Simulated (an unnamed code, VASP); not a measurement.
**Si32O65 (start site: O_i (4-fold void)) in two plane-wave programs**

Aim: how closely do two programs agree when they are given the same cell, functional and k mesh? Of the first pair: The structure shown is the start of the unnamed-code relaxation below; VASP solves that cell, so the two are compared at the walk's first step.

Program: the unnamed code. Level of theory: plane waves, with VASP 6.6.1 beside it; r2SCAN. Results are calculated unless marked as measured.

### 1. Starting point

The cell holds 97 atoms: 32 Si and 65 O. Its edges and angles: a = 9.926 Å, b = 9.926 Å, c = 11.836 Å, α = 53.4°, β = 53.4°, γ = 73.2°. It derives from SiO2 (SiO2 (P4_2/mnm)). Nearest the centre at fractional (0.688, 0.438, 0.562): O97 at 0.05 Å, O87 at 1.67 Å, O89 at 1.67 Å, O76 at 1.68 Å, O78 at 1.70 Å, Si20 at 2.18 Å, Si22 at 2.20 Å, Si29 at 2.22 Å. The cell carries charge +1.

### 2. The unnamed code: relaxation, r2SCAN

The unnamed code runs on its PAW soft_1 files.

The two programs are compared at the cell with which this relaxation starts, whose forces are those of its first step.

input.yaml

```yaml
crystal:
  lattice:
    - [0.0, 8.36959071, 5.3368095]
    - [8.36959071, 0.0, 5.3368095]
    - [8.36959071, 8.36959071, 0.0]
  atoms:
    - { symbol: Si, position: [0.0, 0.0, 0.0] }
    - { symbol: Si, position: [0.25, 0.25, 0.25] }
[... 3 atom lines left out ...]
    - { symbol: O, position: [0.25, 0.25, 0.40305167] }
[... 1 atom line left out ...]
    - { symbol: O, position: [0.25, 0.25, 0.09694833] }
[... 2 atom lines left out ...]
    - { symbol: O, position: [0.22194833, 0.02805167, 0.375] }
[... 1 atom line left out ...]
    - { symbol: Si, position: [0.0, 0.0, 0.5] }
[... 3 atom lines left out ...]
    - { symbol: O, position: [0.0, 0.0, 0.65305167] }
[... 2 atom lines left out ...]
    - { symbol: O, position: [0.25, 0.25, 0.59694833] }
[... 1 atom line left out ...]
    - { symbol: O, position: [0.27805167, 0.47194833, 0.625] }
    - { symbol: O, position: [0.22194833, 0.02805167, 0.875] }
[... 2 atom lines left out ...]
    - { symbol: Si, position: [0.25, 0.75, 0.25] }
[... 1 atom line left out ...]
    - { symbol: Si, position: [0.375, 0.875, 0.375] }
    - { symbol: O, position: [0.0, 0.5, 0.15305167] }
[... 1 atom line left out ...]
    - { symbol: O, position: [0.0, 0.5, 0.34694833] }
[... 4 atom lines left out ...]
    - { symbol: O, position: [0.47194833, 0.77805167, 0.125] }
    - { symbol: Si, position: [0.0, 0.5, 0.5] }
[... 4 atom lines left out ...]
    - { symbol: O, position: [0.25, 0.75, 0.90305167] }
[... 3 atom lines left out ...]
    - { symbol: O, position: [0.27805167, 0.97194833, 0.625] }
[... 1 atom line left out ...]
    - { symbol: O, position: [0.47194833, 0.77805167, 0.625] }
    - { symbol: Si, position: [0.5, 0.0, 0.0] }
[... 1 atom line left out ...]
    - { symbol: Si, position: [0.625, 0.125, 0.125] }
[... 1 atom line left out ...]
    - { symbol: O, position: [0.5, 0.0, 0.15305167] }
[... 3 atom lines left out ...]
    - { symbol: O, position: [0.52805167, 0.22194833, 0.375] }
[... 5 atom lines left out ...]
    - { symbol: Si, position: [0.625, 0.125, 0.625] }
    - { symbol: Si, position: [0.875, 0.375, 0.875] }
[... 1 atom line left out ...]
    - { symbol: O, position: [0.75, 0.25, 0.90305167] }
[... 6 atom lines left out ...]
    - { symbol: Si, position: [0.5, 0.5, 0.0] }
    - { symbol: Si, position: [0.75, 0.75, 0.25] }
    - { symbol: Si, position: [0.625, 0.625, 0.125] }
    - { symbol: Si, position: [0.875, 0.875, 0.375] }
    - { symbol: O, position: [0.5, 0.5, 0.15305167] }
    - { symbol: O, position: [0.75, 0.75, 0.40305167] }
    - { symbol: O, position: [0.5, 0.5, 0.34694833] }
    - { symbol: O, position: [0.75, 0.75, 0.09694833] }
[... 1 atom line left out ...]
    - { symbol: O, position: [0.77805167, 0.97194833, 0.125] }
    - { symbol: O, position: [0.72194833, 0.52805167, 0.375] }
    - { symbol: O, position: [0.97194833, 0.77805167, 0.125] }
    - { symbol: Si, position: [0.5, 0.5, 0.5] }
    - { symbol: Si, position: [0.75, 0.75, 0.75] }
    - { symbol: Si, position: [0.625, 0.625, 0.625] }
    - { symbol: Si, position: [0.875, 0.875, 0.875] }
    - { symbol: O, position: [0.5, 0.5, 0.65305167] }
[... 1 atom line left out ...]
    - { symbol: O, position: [0.5, 0.5, 0.84694833] }
    - { symbol: O, position: [0.75, 0.75, 0.59694833] }
[... 1 atom line left out ...]
    - { symbol: O, position: [0.77805167, 0.97194833, 0.625] }
    - { symbol: O, position: [0.72194833, 0.52805167, 0.875] }
[... 1 atom line left out ...]
    - { symbol: O, position: [0.6875, 0.4375, 0.5625] }
  host:
    repeats: [2, 2, 2]
    atoms:
      - { symbol: Si, position: [0.0, 0.0, 0.0] }
      - { symbol: Si, position: [0.5, 0.5, 0.5] }
      # ... 10 more atoms of the perfect host
total_charge: 1
basis:
  ecutwfc: 500
  xc_grid: 2
hamiltonian:
  xc: r2scan
  pseudopotentials: { kind: paw, paw: { folder: soft_1 } }
kpoints:
  mp_grid: { grid: [1, 1, 1], shift: [0.25, 0.25, 0.25] }
magnetization:
  spin_polarized: true
  initial_magnetization: 1
  spin_locking: { lock_magnetization: hard }
scf:
  occupations: { method: fixed }
  max_iter: 80
output:
  forces: true
  charged_corrections:
    epsilon: [3.41, 3.41, 3.58]
    static_epsilon: [11.6, 11.6, 9.01]
    defect_position: [0.6875, 0.4375, 0.5625]
relax:
  f_tol: 0.02
  max_steps: 80
  random_displacement: { amplitude: 0.05, seed: 9893 }
checkpoint:
  write: "../qp1_M1.relax.run"
  compress: false
  write_wavefunctions: true
  write_every: 100000
```

Command:

```console
$ dft run input.yaml --threads 4 --pin off --max-ram 15073MiB --backend cpu --events-out ev --progress --plain --runs-dir out
```

Numbers of over 12 decimals in the logs are rounded to 6 here.

The program printed:

```text
Warning: This run holds its total moment fixed (magnetization.spin_locking.lock_magnetization: hard) and mixes its density by anderson or broyden (scf.mixing.algorithm, typed or taken by auto). Slabs with a fixed moment have converged under broyden above another state at the same moment, at the default mixing steps and at smaller ones, and under scf.lower_state_search: standard, light or off a state that such a mixer [...]
Engine: dft, aarch64-unknown-linux-gnu
Pseudopotentials: kind: paw
Pseudopotential: Si, paw, valence charge 4, recommended cutoff 500 eV (meta_gga), soft_1/Si.paw
Pseudopotential: O, paw, valence charge 6, recommended cutoff 500 eV (meta_gga), soft_1/O.paw
Functional definition: r2SCAN
  parameter k0 = 0.174
  parameter k1 = 0.065
  parameter a1 = 4.9479
  exchange = r2scan_x(k0 = k0, k1 = k1, a1 = a1)
  correlation = r2scan_c
Crystal: 97 atoms, lattice volume = 747.688 Å³
Basis set: ecut = 500 eV, 18959 PW (Γ), exchange–correlation on 150×150×180 points (8 copies of the dense FFT grid, shifted against one another)
Bands: 356, of which v1, the nominal top of the filled ones, is band 259 counted from 1 (258 counted from 0)
Symmetry: 1 space group operations
k-points: 1
Non-local potential: Si, projectors of the file, l = 0: 2, l = 1: 2, l = 2: 1
Non-local potential: O, projectors of the file, l = 0: 2, l = 1: 2, l = 2: 1
PAW form: soft (Blöchl's): semilocal exchange-correlation on the pseudo side does not see the compensation charge
PAW frozen core: Si, regenerated for the run's functional (the file was generated under x = pbe(κ = 0.804, μ = 0.219515), c = pbe(β = 0.066725))
PAW frozen core: O, regenerated for the run's functional (the file was generated under x = pbe(κ = 0.804, μ = 0.219515), c = pbe(β = 0.066725))
PAW one-centre angular grid: Si, 302 points (default); XC on 160 Gauss nodes
PAW one-centre angular grid: O, 302 points (default); XC on 160 Gauss nodes
Initial density: superposition of atomic densities (chi_scale 0.1, normalization cell, long waves kept (reshape's long-wave potential 0.19 eV rms))
Starting moments: Σ|m| = 1 μB on 97 of 97 sites
Initial wavefunctions: pseudopotential atomic-orbital guess
Functional: x = r2scan, c = r2scan; τ floored in thin density (d = 2e-4 eV/Å³)
SCF iter   1: F=—  HF=-57532.485540 eV  |F-HF|=—  |Δ(HF+E_count)|=         —  Δρ=7.85e-2 (↑7.73e-2 ↓7.85e-2)  dr2=1.49e2  dr2_τ=4.68e0  dr2_m=7.97e-1  M=1.000 μB ∫|m|=1.037 μB  β_m=1.20  ethr=3.10e-3  ⟨swp⟩=4.0  Hψ=2316  notcnv=0  defer=190
preconditioner: auto → Resta (q_TF=auto, 2.566 Å⁻¹)  ε∞=3.2  [insulator: Δε(μ)=0.487 eV  Ē_g=20.974 eV  n_scr=200 (ndim 8)  ℏωp=30.9 eV  f_vac=0.000  ε∞_Penn≈3.2]
spin=Collinear: Resta preconditioning applied to the charge; magnetization (m = ρ↑ − ρ↓) channel mixes plain (no charge-response kernel on spin).
SCF iter   2: F=—  HF=-57511.480288 eV  |F-HF|=—  |Δ(HF+E_count)|=    2.10e1  Δρ=4.17e-2 (↑4.17e-2 ↓4.15e-2)  dr2=4.33e1  dr2_τ=4.72e-1  dr2_m=5.35e-3  M=1.000 μB ∫|m|=1.144 μB  β_m=1.20  ethr=3.10e-3  ⟨swp⟩=3.0  Hψ=1263  notcnv=0  defer=191  κ⁻¹=1.0e0(r=1)
SCF iter   3: F=—  HF=-57509.585039 eV  |F-HF|=—  |Δ(HF+E_count)|=    1.90e0  Δρ=1.97e-2 (↑1.97e-2 ↓1.97e-2)  dr2=5.13e0  dr2_τ=1.05e-1  dr2_m=7.41e-3  M=1.000 μB ∫|m|=1.163 μB  β_m=1.20  ethr=3.10e-3  ⟨swp⟩=2.5  Hψ=1216  notcnv=0  defer=191  κ⁻¹=6.0e-2(r=2)
SCF iter   4: F=—  HF=-57510.374489 eV  |F-HF|=—  |Δ(HF+E_count)|=   7.89e-1  Δρ=1.26e-2 (↑1.26e-2 ↓1.25e-2)  dr2=1.61e0  dr2_τ=4.80e-2  dr2_m=2.37e-3  M=1.000 μB ∫|m|=1.232 μB  β_m=1.20  ethr=9.91e-4  ⟨swp⟩=2.0  Hψ=991  notcnv=0  defer=191  κ⁻¹=7.8e-3(r=3)
SCF iter   5: F=—  HF=-57510.721927 eV  |F-HF|=—  |Δ(HF+E_count)|=   3.47e-1  Δρ=2.74e-3 (↑2.40e-3 ↓2.74e-3)  dr2=7.72e-2  dr2_τ=2.77e-3  dr2_m=2.45e-3  M=1.000 μB ∫|m|=1.254 μB  β_m=1.20  ethr=3.11e-4  ⟨swp⟩=3.0  Hψ=990  notcnv=0  defer=191  κ⁻¹=8.8e-4(r=4)
SCF iter   6: F=—  HF=-57510.745995 eV  |F-HF|=—  |Δ(HF+E_count)|=   2.41e-2  Δρ=1.08e-3 (↑1.08e-3 ↓9.49e-4)  dr2=1.03e-2  dr2_τ=4.85e-4  dr2_m=1.31e-3  M=1.000 μB ∫|m|=1.277 μB  β_m=1.20  ethr=1.49e-5  ⟨swp⟩=3.0  Hψ=1053  notcnv=0  defer=191  κ⁻¹=3.1e-4(r=5)
SCF iter   7: F=—  HF=-57510.751898 eV  |F-HF|=—  |Δ(HF+E_count)|=   5.90e-3  Δρ=7.70e-4 (↑7.70e-4 ↓7.67e-4)  dr2=4.50e-3  dr2_τ=2.05e-4  dr2_m=1.33e-3  M=1.000 μB ∫|m|=1.325 μB  β_m=1.20  ethr=1.99e-6  ⟨swp⟩=3.0  Hψ=1151  notcnv=0  defer=191  κ⁻¹=2.1e-5(r=6)
[...]
--- Relaxed structure (15 steps of the walk, 13 accepted, 0 SCFs on fresh bases) ---
  F+E_penalty+E_count = -57519.77248667 eV   max|allowed force component| = 1.885e-2 eV/Å
  atoms:
    - { symbol: Si, position: [0.00173863, 0.000302269, -0.000338598] }
    - { symbol: Si, position: [0.258041, 0.247442, 0.247239] }
    - { symbol: Si, position: [0.125388, 0.124051, 0.125886] }
    - { symbol: Si, position: [0.373999, 0.374916, 0.375625] }
    - { symbol: O, position: [-0.000642092, -0.000182725, 0.153866] }
    - { symbol: O, position: [0.251196, 0.249164, 0.403128] }
    - { symbol: O, position: [0.000891538, -0.00256788, 0.348202] }
    - { symbol: O, position: [0.251948, 0.248550, 0.097149] }
    - { symbol: O, position: [0.038410, 0.210962, 0.374633] }
    - { symbol: O, position: [0.280467, 0.470378, 0.122989] }
    - { symbol: O, position: [0.224007, 0.025328, 0.376285] }
    - { symbol: O, position: [0.474525, 0.279495, 0.123551] }
    - { symbol: Si, position: [0.00187894, -0.00884613, 0.503508] }
    - { symbol: Si, position: [0.249349, 0.247824, 0.752199] }
    - { symbol: Si, position: [0.125903, 0.123553, 0.626711] }
    - { symbol: Si, position: [0.375051, 0.375060, 0.874601] }
    - { symbol: O, position: [0.000231508, -0.0017551, 0.654099] }
    - { symbol: O, position: [0.249690, 0.250156, 0.903564] }
    - { symbol: O, position: [0.000164573, -0.00119219, 0.848497] }
    - { symbol: O, position: [0.250794, 0.249371, 0.597911] }
    - { symbol: O, position: [0.028083, 0.221465, 0.876286] }
    - { symbol: O, position: [0.269205, 0.471686, 0.630466] }
    - { symbol: O, position: [0.222171, 0.027421, 0.876175] }
    - { symbol: O, position: [0.472765, 0.283733, 0.622730] }
    - { symbol: Si, position: [-0.00153096, 0.499864, 0.00204062] }
    - { symbol: Si, position: [0.248399, 0.750461, 0.251580] }
    - { symbol: Si, position: [0.126258, 0.625612, 0.124836] }
    - { symbol: Si, position: [0.371010, 0.878435, 0.376152] }
    - { symbol: O, position: [-0.000648024, 0.495122, 0.160543] }
    - { symbol: O, position: [0.245685, 0.750770, 0.405757] }
    - { symbol: O, position: [0.024262, 0.489093, 0.345591] }
    - { symbol: O, position: [0.249391, 0.749919, 0.097729] }
    - { symbol: O, position: [0.025996, 0.719981, 0.376120] }
    - { symbol: O, position: [0.277220, 0.972239, 0.125452] }
    - { symbol: O, position: [0.222236, 0.528315, 0.378392] }
    - { symbol: O, position: [0.469878, 0.779409, 0.125654] }
    - { symbol: Si, position: [0.00158072, 0.498158, 0.506056] }
    - { symbol: Si, position: [0.248597, 0.749811, 0.751724] }
    - { symbol: Si, position: [0.120821, 0.626430, 0.628317] }
    - { symbol: Si, position: [0.374652, 0.874886, 0.876010] }
[...]
- { symbol: Si, position: [0.499223, 0.000983972, 0.000989452] }
    - { symbol: Si, position: [0.749541, 0.251033, 0.250704] }
    - { symbol: Si, position: [0.622944, 0.128780, 0.125795] }
    - { symbol: Si, position: [0.899890, 0.347793, 0.377004] }
[...]
- { symbol: Si, position: [0.499655, 0.000751143, 0.500801] }
    - { symbol: Si, position: [0.751397, 0.247372, 0.755466] }
    - { symbol: Si, position: [0.624262, 0.122981, 0.627701] }
    - { symbol: Si, position: [0.874308, 0.374960, 0.877675] }
[...]
- { symbol: Si, position: [0.500221, 0.501642, -0.00125916] }
    - { symbol: Si, position: [0.741130, 0.770435, 0.241206] }
    - { symbol: Si, position: [0.622132, 0.627516, 0.123925] }
    - { symbol: Si, position: [0.874189, 0.874637, 0.375190] }
[...]
- { symbol: Si, position: [0.479552, 0.508119, 0.503509] }
    - { symbol: Si, position: [0.747802, 0.749093, 0.751225] }
    - { symbol: Si, position: [0.623623, 0.625970, 0.624903] }
    - { symbol: Si, position: [0.874074, 0.875821, 0.875128] }
[...]
- { symbol: O, position: [0.748876, 0.750493, 0.903278] }
    - { symbol: O, position: [0.500099, 0.500040, 0.845473] }
    - { symbol: O, position: [0.749449, 0.749202, 0.596184] }
    - { symbol: O, position: [0.526987, 0.722315, 0.874740] }
    - { symbol: O, position: [0.779078, 0.968418, 0.624324] }
    - { symbol: O, position: [0.720663, 0.528719, 0.875436] }
    - { symbol: O, position: [0.970075, 0.774645, 0.628202] }
    - { symbol: O, position: [0.773681, 0.479702, 0.435271] }
```

Wall time 12 min (4 threads of Arm Neoverse V2, shared host); peak memory 4.2 GiB.

[end of part 1 of 2]

[Lines on the potential files, build, host, timing and source positions are cut from VASP's logs without a mark.]

[Logs are printed without paths, hosts, clocks, repeated set-up lines and the standing remarks that a program may print on its own settings, such as how far it seeks lower states.]

[Hosts, paths, dates, database ids (printed as entryN), source tags and the programs' standing remarks are cut or masked in the printed files.]

[VASP runs that did not converge can be left out without a line of their own.]
